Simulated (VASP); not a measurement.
Calculation: PBEsol GGA, VASP's PBE PAW potentials (set 64) (plane waves; VASP).

The input files of a VASP run:

File POSCAR:
```
Eu
1
   -2.1482601982     2.1482601982     2.1482601982
    2.1482601982    -2.1482601982     2.1482601982
    2.1482601982     2.1482601982    -2.1482601982
Eu
1
Direct
  0.0000000000   0.0000000000   0.0000000000
```

**KPOINTS**
```
k-points along high-symmetry lines
15
Line-mode
Reciprocal
  0.000000   0.000000   0.000000 ! GAMMA
  0.500000  -0.500000   0.500000 ! H

  0.500000  -0.500000   0.500000 ! H
  0.000000  -0.000000   0.500000 ! N

  0.000000  -0.000000   0.500000 ! N
  0.000000   0.000000   0.000000 ! GAMMA

  0.000000   0.000000   0.000000 ! GAMMA
  0.250000   0.250000   0.250000 ! P

  0.250000   0.250000   0.250000 ! P
  0.500000  -0.500000   0.500000 ! H

  0.250000   0.250000   0.250000 ! P
  0.000000  -0.000000   0.500000 ! N
```

**INCAR**
```
# general
SYSTEM   =  Eu
PREC     =  Accurate
ENCUT    =  520
LREAL    =  .FALSE.
LASPH    =  .TRUE.
ICHARG   =  11

# electronic loop
EDIFF    =  1E-7
NELM     =  100
ALGO     =  Normal
LMAXMIX  =  6

# smearing
ISMEAR   =  0
SIGMA    =  0.05

# functional
GGA      =  PS

# output
LWAVE    =  .FALSE.
LCHARG   =  .FALSE.
LORBIT   =  11
```

POTCAR, in this order: Eu_2 (PBE.64 set). Program: vasp_std. Read from the step before: CHGCAR.

Output of the run:

**OSZICAR**
```
       N       E                     dE             d eps       ncg     rms          rms(c)
DAV:   1     0.114864693851E+02    0.11486E+02   -0.38745E+03  1472   0.829E+02
DAV:   2    -0.240125974599E+01   -0.13888E+02   -0.13183E+02  2000   0.115E+02
DAV:   3    -0.262085252822E+01   -0.21959E+00   -0.20424E+00  1968   0.104E+01
DAV:   4    -0.262520829492E+01   -0.43558E-02   -0.43555E-02  2296   0.141E+00
DAV:   5    -0.262521245209E+01   -0.41572E-05   -0.41572E-05  1976   0.532E-02
DAV:   6    -0.262521246187E+01   -0.97851E-08   -0.97665E-08  2280   0.315E-03
   1 F= -.26252125E+01 E0= -.26248934E+01  d E =-.638212E-03
```

File OUTCAR:
```
 val. band max:        2.0118497848   @ k =   0.2857  -0.2857   0.5000

 cond. band min:       2.0587341605   @ k =   0.1964   0.1964   0.1964



 k-point     1 :       0.0000    0.0000    0.0000
  band No.  band energies     occupation
      1     -16.3330      2.00000
      2     -16.3330      2.00000
      3     -16.3330      2.00000
      4      -1.9643      2.00000
      5       4.6378      0.00000
      6       4.6378      0.00000
      7       4.6378      0.00000
      8       6.5473      0.00000

 k-point     2 :       0.0357   -0.0357    0.0357
  band No.  band energies     occupation
      1     -16.3452      2.00000
      2     -16.3382      2.00000
      3     -16.3382      2.00000
      4      -1.8978      2.00000
      5       4.6137      0.00000
      6       4.6137      0.00000
      7       4.6710      0.00000
      8       6.3847      0.00000

 k-point     3 :       0.0714   -0.0714    0.0714
  band No.  band energies     occupation
      1     -16.3798      2.00000
      2     -16.3536      2.00000
      3     -16.3536      2.00000
      4      -1.7022      2.00000
      5       4.5523      0.00000
      6       4.5523      0.00000
      7       4.7701      0.00000
      8       5.9632      0.00000

 k-point     4 :       0.1071   -0.1071    0.1071
  band No.  band energies     occupation
      1     -16.4320      2.00000
      2     -16.3786      2.00000
      3     -16.3786      2.00000
      4      -1.3880      2.00000
      5       4.4809      0.00000
      6       4.4809      0.00000
      7       4.9340      0.00000
      8       5.4045      0.00000

 k-point     5 :       0.1429   -0.1429    0.1429
  band No.  band energies     occupation
      1     -16.4950      2.00000
      2     -16.4120      2.00000
      3     -16.4120      2.00000
      4      -0.9722      2.00000
      5       4.4307      0.00000
      6       4.4307      0.00000
      7       4.7984      0.00000
      8       5.1605      0.00000
...
```

The 4f electrons are frozen in the core of the lanthanide potential, so the 4f levels and their magnetism are missing. Eu is a metal here: band 5 is filled in part of the zone and empty at Γ, so the "val. band max" and "cond. band min" lines don't show a gap. They only bracket the level up to which this run fills the k-points of the path. The crystal's Fermi level has to come from the step before, on a regular mesh. The density is held fixed in this step, so its total energy and stress have no physical meaning.

The crystal is elemental Eu in the bcc structure, run without spin polarisation. It was relaxed first, which changed the volume by -17 %.
